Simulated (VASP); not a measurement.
PbSe (rock salt) is relaxed at rising pressure, each step from the one before. Symmetry mostly holds the structure type, and other phases were not tried. The mesh follows the cell, and a change of mesh leaves a small step in the series.

Data:

Space group Fm-3m (No. 225); a = b = c = 6.0999 Å, α = β = γ = 90.00°

```
atom  site  symmetry       x       y       z
----  ----  --------  ------  ------  ------
Pb      4a      m-3m  0.0000  0.0000  0.0000
Se      4b      m-3m  0.5000  0.5000  0.5000
```
(The calculation used a cell of 2 atoms; values per cell refer to that cell.)

Level of theory: PBEsol GGA, VASP's PBE PAW potentials (set 64) (plane waves; VASP). Numerical set-up: 500 eV cut-off, 8×8×8 Γ-centred mesh, Gaussian smearing of 0.050 eV, potentials Pb_d Se.

```
P (GPa)  V (Å³/atom)  H − H(0) (eV/atom)  space group  k-mesh
-------  -----------  ------------------  -----------  ------
0              28.37               0.000        Fm-3m   8×8×8
5              26.23               0.851        Fm-3m   8×8×8
10        (withheld)          (withheld)        Fm-3m   8×8×8
20        (withheld)          (withheld)        Fm-3m   8×8×8
30             21.18               4.483        Fm-3m   8×8×8
45             19.56               6.388        Fm-3m   9×9×9
```

Question: Some entries are withheld; supply them.

Answer: 
- 20, V (Å³/atom): 22.63
- 20, H − H(0) (eV/atom): 3.118
- 10, V (Å³/atom): 24.72
- 10, H − H(0) (eV/atom): 1.644

Pressures at which the relaxation failed are left out.

The compound is PbSe in the rock salt structure.
